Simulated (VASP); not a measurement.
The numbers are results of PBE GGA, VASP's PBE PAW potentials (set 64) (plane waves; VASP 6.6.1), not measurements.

A VASP calculation is set up with these files.

File KPOINTS:
```
Automatic
0
gamma
 1 1 1
0 0 0
```

**INCAR**
```
! general
SYSTEM  = B31N31O
PREC    = Normal
ENCUT   = 400
LREAL   = Auto
LASPH   = T
ISYM    = 0
NELECT  = 253.0

! electronic loop
EDIFF   = 1E-5
NELM    = 100
NELMIN  = 4
ALGO    = Fast

! smearing
ISMEAR  = 0
SIGMA   = 0.05

! functional
GGA     = PE

! spin
ISPIN   = 2
MAGMOM  = 63*0.0476
NUPDOWN = 3

! ions
IBRION  = 2
NSW     = 70
ISIF    = 2
EDIFFG  = -0.03

! output
LWAVE   = T
LCHARG  = F
LORBIT  = 10
```

File POSCAR:
```
B31N31O
1
    7.2488848259     0.0000000000     0.0000000000
    0.0000000000     7.2488848259     0.0000000000
   -0.0000000000    -0.0000000000     7.2488848259
B N O
31 31 1
Direct
  0.5051650000   0.0064810000   0.0051060000
  0.7490380000   0.2486490000   0.0003140000
  0.7536090000   0.0029370000   0.2516550000
  0.0000000000   0.0000000000   0.0000000000
  0.2440660000   0.2461930000  -0.0014710000
  0.4934820000   0.4979490000  -0.0016460000
  0.7500000000   0.7500000000   0.0000000000
  0.2540880000  -0.0064730000   0.2493840000
  0.7517570000   0.4960620000   0.2451720000
  0.5060810000   0.0061320000   0.4982670000
  0.7495970000   0.2432070000   0.4940230000
  0.7500000000   0.0000000000   0.7500000000
  0.0000000000   0.5000000000   0.0000000000
  0.2500000000   0.7500000000   0.0000000000
  0.0000000000   0.2500000000   0.2500000000
  0.2536430000   0.5042410000   0.2472150000
  0.5000000000   0.7500000000   0.2500000000
  0.0000000000   0.0000000000   0.5000000000
  0.2500080000   0.2494790000   0.4930950000
  0.5014580000   0.4996120000   0.4980510000
  0.7500000000   0.7500000000   0.5000000000
  0.2500000000   0.0000000000   0.7500000000
  0.5000000000   0.2500000000   0.7500000000
  0.7500000000   0.5000000000   0.7500000000
  0.0000000000   0.7500000000   0.2500000000
  0.0000000000   0.5000000000   0.5000000000
  0.2500000000   0.7500000000   0.5000000000
  0.0000000000   0.2500000000   0.7500000000
  0.2500000000   0.5000000000   0.7500000000
  0.5000000000   0.7500000000   0.7500000000
  0.0000000000   0.7500000000   0.7500000000
  0.6254270000   0.1213030000   0.1182420000
  0.8747010000   0.3757660000   0.1256000000
  0.8739780000   0.1220830000   0.3815540000
  0.1316790000   0.1198530000   0.1225400000
  0.3804790000   0.3728630000   0.1317050000
  0.6286540000   0.6310690000   0.1225060000
  0.8750000000   0.8750000000   0.1250000000
  0.3790130000   0.1317580000   0.3761610000
  0.8750000000   0.6250000000   0.3750000000
  0.6263240000   0.1272400000   0.6251460000
  0.8750000000   0.3750000000   0.6250000000
  0.8750000000   0.1250000000   0.8750000000
  0.1250000000   0.6250000000   0.1250000000
  0.3750000000   0.8750000000   0.1250000000
  0.1205570000   0.3766560000   0.3758610000
  0.3699980000   0.6268730000   0.3681990000
  0.6250000000   0.8750000000   0.3750000000
  0.1250000000   0.1250000000   0.6250000000
  0.3817630000   0.3802230000   0.6210890000
  0.6250000000   0.6250000000   0.6250000000
  0.8750000000   0.8750000000   0.6250000000
  0.3750000000   0.1250000000   0.8750000000
  0.6250000000   0.3750000000   0.8750000000
  0.8750000000   0.6250000000   0.8750000000
  0.1250000000   0.8750000000   0.3750000000
  0.1250000000   0.6250000000   0.6250000000
  0.3750000000   0.8750000000   0.6250000000
  0.1250000000   0.3750000000   0.8750000000
  0.3750000000   0.6250000000   0.8750000000
  0.6250000000   0.8750000000   0.8750000000
  0.1250000000   0.8750000000   0.8750000000
  0.6186230000   0.3742590000   0.3706870000
```

POTCAR, in this order: B N O (PBE.64 set). Program: vasp_gam.

The cell is charged, with a uniform compensating background. The supercell is sampled at Γ alone, which is coarse: total energies, pressure and levels can be off, energies of defects by several tenths of an eV.

**Question.** Predict the energy per atom (σ→0) of the relaxed cell, with its moment held at 3 μB by NUPDOWN.

**Answer.** 
The energy per atom (σ→0) is -8.720 eV/atom. It belongs to this fixed spin state; other moments weren't compared here.

File OSZICAR:
```
...
RMM:   4    -0.549387077369E+03    0.11239E-05   -0.20406E-05   406   0.115E-02
  11 F= -.54938708E+03 E0= -.54938708E+03  d E =-.268194E-02  mag=     3.0000
       N       E                     dE             d eps       ncg     rms          rms(c)
DAV:   1    -0.549387451388E+03   -0.37290E-03   -0.11263E-01   720   0.952E-01    0.701E-02
RMM:   2    -0.549387585205E+03   -0.13382E-03   -0.19174E-03   640   0.122E-01    0.363E-02
RMM:   3    -0.549387588373E+03   -0.31687E-05   -0.24650E-04   642   0.428E-02    0.211E-02
RMM:   4    -0.549387586390E+03    0.19829E-05   -0.53651E-05   521   0.180E-02
  12 F= -.54938759E+03 E0= -.54938759E+03  d E =-.509021E-03  mag=     3.0000
```

The cell is a supercell with a defect, built from BN (zinc blende): O_N-vac_B, charge +1.
